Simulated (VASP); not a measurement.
The cell holds one PbSe (rock salt) (110) slab, with vacuum along c, ions free to move until forces fall under 0.03 eV/Å, no reconstruction beyond this cell, dipole correction on. Ionisation potential and electron affinity count from the cell's own band edges, surface states included.

Given:

```
CELL_PARAMETERS angstrom
      4.39571     0.00000     0.00000
      0.00000     6.21647     0.00000
      0.00000     0.00000    28.42357
ATOMIC_POSITIONS crystal
  Pb 0.00000 0.00000 0.30874
  Pb 0.50000 0.50000 0.37365
  Pb 0.00000 0.00000 0.46655
  Pb 0.50000 0.50000 0.53345
  Pb 0.00000 0.00000 0.62635
  Pb 0.50000 0.50000 0.69126
  Se 0.50000 0.00000 0.37446
  Se 0.00000 0.50000 0.30696
  Se 0.50000 0.00000 0.53456
  Se 0.00000 0.50000 0.46544
  Se 0.50000 0.00000 0.69304
  Se 0.00000 0.50000 0.62554
```

The numbers are results of PBE GGA, VASP's PBE PAW potentials (set 64) (plane waves; VASP), not measurements. Numerical set-up: 400 eV cut-off, 5×4×1 Γ-centred mesh, Gaussian smearing of 0.050 eV, potentials Pb_d Se.

Slab and bulk use different k-meshes, so the surface energy is good to a few per cent at best.

Task: Predict its surface energy, ionisation potential, electron affinity.

Result: 
```
Quantity                  Value
--------------------  ---------
surface energy        0.28 J/m²
ionisation potential    4.74 eV
electron affinity       3.74 eV
```

The cell is a thin slab with vacuum, built from PbSe (rock salt): (110) face.
